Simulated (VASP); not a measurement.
Method: PBEsol GGA, VASP's PBE PAW potentials (set 64) (plane waves; VASP).

The input files of a VASP run:

POSCAR:
```
PbO2
1
    5.0431234725     0.0000000000     0.0000000000
    0.0000000000     5.0431234725     0.0000000000
    0.0000000000     0.0000000000     3.4506676977
Pb O
2 4
Direct
  0.0000000000   0.0000000000   0.0000000000
  0.5000000000   0.5000000000   0.5000000000
  0.3074101816   0.3074101816   0.0000000000
  0.8074101816   0.1925898184   0.5000000000
  0.1925898184   0.8074101816   0.5000000000
  0.6925898184   0.6925898184   0.0000000000
```

**KPOINTS**
```
Automatic mesh
0
gamma
 5 5 7
```

INCAR:
```
SYSTEM  =  PbO2
PREC  =  Accurate; ENCUT  =  520; LREAL  =  F
LASPH  =  T
EDIFF  =  1E-7; NELM  =  100; ALGO  =  Normal
LMAXMIX  =  4
ISMEAR  =  0; SIGMA  =  0.05
GGA  =  PS
IBRION  =  2; NSW  =  30; ISIF  =  4
EDIFFG  =  -0.01
LWAVE  =  F; LCHARG  =  F
```

POTCAR, in this order: Pb_d O (PBE.64 set). Program: vasp_std.

Output

File OSZICAR:
```
       N       E                     dE             d eps       ncg     rms          rms(c)
DAV:   1     0.677641604858E+03    0.67764E+03   -0.26305E+04  1488   0.202E+03
DAV:   2     0.556340522421E+02   -0.62201E+03   -0.59986E+03  1621   0.543E+02
DAV:   3    -0.353842765506E+02   -0.91018E+02   -0.89088E+02  1961   0.227E+02
DAV:   4    -0.388343832238E+02   -0.34501E+01   -0.34396E+01  1806   0.492E+01
DAV:   5    -0.389647580883E+02   -0.13037E+00   -0.13034E+00  2054   0.877E+00    0.127E+01
DAV:   6    -0.341301786493E+02    0.48346E+01   -0.22276E+01  2303   0.530E+01    0.456E+00
DAV:   7    -0.340956401799E+02    0.34538E-01   -0.15445E+00  1737   0.992E+00    0.269E+00
DAV:   8    -0.340660256290E+02    0.29615E-01   -0.47226E-01  2341   0.608E+00    0.115E+00
DAV:   9    -0.340392639566E+02    0.26762E-01   -0.11514E-01  2417   0.401E+00    0.124E-01
DAV:  10    -0.340406339799E+02   -0.13700E-02   -0.98298E-03  1663   0.631E-01    0.944E-02
DAV:  11    -0.340406033629E+02    0.30617E-04   -0.29091E-04  2325   0.156E-01    0.383E-02
DAV:  12    -0.340405886301E+02    0.14733E-04   -0.46904E-05  1787   0.462E-02    0.949E-03
DAV:  13    -0.340405885672E+02    0.62869E-07   -0.26071E-06  2156   0.149E-02    0.442E-03
DAV:  14    -0.340405877547E+02    0.81253E-06   -0.25203E-06  2241   0.206E-02    0.165E-03
DAV:  15    -0.340405877786E+02   -0.23927E-07   -0.25413E-07  1355   0.480E-03
   1 F= -.34040588E+02 E0= -.34040504E+02  d E =-.340406E+02
       N       E                     dE             d eps       ncg     rms          rms(c)
DAV:   1    -0.340493081248E+02   -0.87204E-02   -0.96332E-01  1488   0.714E+00    0.476E-01
DAV:   2    -0.340470668751E+02    0.22412E-02   -0.40185E-02  1913   0.183E+00    0.282E-01
DAV:   3    -0.340441399262E+02    0.29269E-02   -0.40173E-03  2175   0.800E-01    0.528E-02
DAV:   4    -0.340441679277E+02   -0.28001E-04   -0.10016E-03  2072   0.239E-01    0.207E-02
DAV:   5    -0.340441627040E+02    0.52236E-05   -0.49507E-05  1881   0.733E-02    0.484E-03
DAV:   6    -0.340441632208E+02   -0.51676E-06   -0.84912E-06  2024   0.251E-02    0.302E-03
DAV:   7    -0.340441634138E+02   -0.19302E-06   -0.73434E-07  1887   0.100E-02    0.126E-03
DAV:   8    -0.340441633985E+02    0.15299E-07   -0.15567E-07  1178   0.530E-03
   2 F= -.34044163E+02 E0= -.34044095E+02  d E =-.357562E-02
       N       E                     dE             d eps       ncg     rms          rms(c)
DAV:   1    -0.340495379489E+02   -0.53745E-02   -0.79227E-01  1496   0.648E+00    0.433E-01
DAV:   2    -0.340476494175E+02    0.18885E-02   -0.32966E-02  1913   0.165E+00    0.256E-01
DAV:   3    -0.340452368308E+02    0.24126E-02   -0.33073E-03  2161   0.727E-01    0.486E-02
DAV:   4    -0.340452581083E+02   -0.21277E-04   -0.82703E-04  2049   0.216E-01    0.188E-02
DAV:   5    -0.340452539096E+02    0.41987E-05   -0.43297E-05  1899   0.698E-02    0.438E-03
DAV:   6    -0.340452542523E+02   -0.34275E-06   -0.72095E-06  2042   0.241E-02    0.271E-03
DAV:   7    -0.340452544131E+02   -0.16075E-06   -0.61481E-07  1799   0.918E-03    0.125E-03
DAV:   8    -0.340452543976E+02    0.15440E-07   -0.15004E-07  1133   0.541E-03
   3 F= -.34045254E+02 E0= -.34045195E+02  d E =-.466662E-02
       N       E                     dE             d eps       ncg     rms          rms(c)
DAV:   1    -0.340456522928E+02   -0.39788E-03   -0.55363E-02  1496   0.171E+00    0.110E-01
DAV:   2    -0.340455367609E+02    0.11553E-03   -0.14367E-03  2334   0.382E-01    0.646E-02
DAV:   3    -0.340454310230E+02    0.10574E-03   -0.11454E-04  2295   0.130E-01    0.104E-02
DAV:   4    -0.340454303359E+02    0.68713E-06   -0.21379E-05  2287   0.362E-02    0.286E-03
DAV:   5    -0.340454303664E+02   -0.30576E-07   -0.35691E-07  1410   0.631E-03
   4 F= -.34045430E+02 E0= -.34045371E+02  d E =-.175969E-03
```

### OUTCAR
```
------------------------ aborting loop because EDIFF is reached ----------------------------------------
  FORCE on cell =-STRESS in cart. coord.  units (eV):
  Direction    XX          YY          ZZ          XY          YZ          ZX
  --------------------------------------------------------------------------------------
  Total       -1.7961305     -1.7961305     -1.8400868     -0.0000000      0.0000000      0.0000000
  in kB      -32.7903553    -32.7903553    -33.5928265     -0.0000000      0.0000000      0.0000000
  external PRESSURE =     -33.0578457 kB  Pullay stress =       0.0000000 kB
  volume of cell :       87.76
      direct lattice vectors                 reciprocal lattice vectors
     5.065950075  0.000000000  0.000000000     0.197396339  0.000000000  0.000000000
    -0.000000000  5.065950075  0.000000000    -0.000000000  0.197396339  0.000000000
     0.000000000  0.000000000  3.419641114     0.000000000  0.000000000  0.292428347
 POSITION                                       TOTAL-FORCE (eV/Angst)
 -----------------------------------------------------------------------------------
      0.00000      0.00000      0.00000         0.000000      0.000000     -0.000000
      2.53298      2.53298      1.70982         0.000000      0.000000     -0.000000
      1.56199      1.56199      3.41964        -0.006613     -0.006613      0.000000
      4.09497      0.97098      1.70982        -0.006613      0.006613     -0.000000
      0.97098      4.09497      1.70982         0.006613     -0.006613     -0.000000
      3.50396      3.50396      0.00000         0.006613      0.006613     -0.000000
 -----------------------------------------------------------------------------------
    total drift:                                0.000000      0.000000     -0.000000
  FREE ENERGIE OF THE ION-ELECTRON SYSTEM (eV)
  ---------------------------------------------------
  free  energy   TOTEN  =       -34.0454303664 eV

  energy  without entropy=      -34.0453116359  energy(sigma->0) =      -34.04537100

 reached required accuracy - stopping structural energy minimisation
```
(Selected blocks of OUTCAR.)

### CONTCAR
```
PbO2
   1.00000000000000
     5.0659500746057331    0.0000000000000000    0.0000000000000000
    -0.0000000000000000    5.0659500746057331    0.0000000000000000
     0.0000000000000000    0.0000000000000000    3.4196411144501346
  Pb              O
     2     4
Direct
     0.0000000000000000    0.0000000000000000    0.0000000000000000
     0.5000000000000000    0.5000000000000000    0.5000000000000000
     0.3083319414034445    0.3083319414034445    1.0000000000000000
     0.8083319414034447    0.1916680585965555    0.5000000000000000
     0.1916680585965555    0.8083319414034447    0.5000000000000000
     0.6916680585965553    0.6916680585965553    0.0000000000000000
```

### OUTCAR
```
 val. band max:        3.7042449574   @ k =   0.0000   0.0000   0.1429

 cond. band min:       3.8280046372   @ k =   0.0000   0.0000   0.0000


 Fermi energy:         3.7707704472

 k-point     1 :       0.0000    0.0000    0.0000
  band No.  band energies     occupation
      1     -14.3151      2.00000
      2     -14.2358      2.00000
      3     -12.6192      2.00000
      4     -12.6192      2.00000
      5     -11.7401      2.00000
      6     -11.5796      2.00000
      7     -11.5502      2.00000
      8     -11.5502      2.00000
      9     -11.3822      2.00000
     10     -11.2924      2.00000
     11     -11.2536      2.00000
     12     -11.2217      2.00000
     13     -11.2217      2.00000
     14      -9.2633      2.00000
     15      -4.2909      2.00000
     16       0.4813      2.00000
     17       0.4891      2.00000
     18       0.4891      2.00000
     19       1.4244      2.00000
     20       1.7398      2.00000
     21       1.9623      2.00000
     22       3.0210      2.00000
     23       3.1037      2.00000
     24       3.1037      2.00000
     25       3.1549      2.00000
     26       3.1549      2.00000
     27       3.8280      0.10548
     28       7.6634      0.00000
     29       9.3945      0.00000
     30       9.3945      0.00000
     31      13.0902      0.00000

 k-point     2 :       0.2000    0.0000    0.0000
  band No.  band energies     occupation
      1     -14.2242      2.00000
      2     -14.1763      2.00000
      3     -12.9269      2.00000
      4     -12.8133      2.00000
      5     -11.5461      2.00000
      6     -11.5459      2.00000
      7     -11.5256      2.00000
      8     -11.4570      2.00000
      9     -11.3671      2.00000
     10     -11.2640      2.00000
     11     -11.2270      2.00000
     12     -11.2267      2.00000
     13     -11.1598      2.00000
     14      -9.4113      2.00000
     15      -4.0451      2.00000
     16      -0.6605      2.00000
     17       0.6118      2.00000
...
```

Unless said otherwise, spin-orbit coupling is left out, though it shifts the bands of the heavy elements here.

The compound is PbO2 in the rutile structure. This cell is one point of a volume scan, at 1.03 of the reference volume. Symmetry was kept, so distortions that lower it aren't found. The band edges are those on the 5×5×7 mesh alone. Bands can cross between its points, so the small gap between these edges doesn't show that PbO2 is gapped at this level.
